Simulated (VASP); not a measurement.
These are PBEsol GGA, VASP's PBE PAW potentials (set 64) (plane waves; VASP 6.6.1) values and carry that method's errors.

Gaps are without spin-orbit coupling.

```
Property                                               Value
---------------------------------------------  -------------
volume per atom                                22.72 Å³/atom
band gap (over mesh and band path)                   0.49 eV
smallest direct gap (over mesh and band path)        2.58 eV
```

Question: Which relaxed crystal gives these values?
A) SiSe2, Ibam (72)
B) WS2, R3m (160)
C) Zn3CdSe4, P-43m (215)
D) AgBr, P2_1/m (11)

Answer: D, AgBr, P2_1/m (11). This is the space group of the starting cell, which relaxed almost to the rock-salt structure, so the values are close to those of rock-salt AgBr.
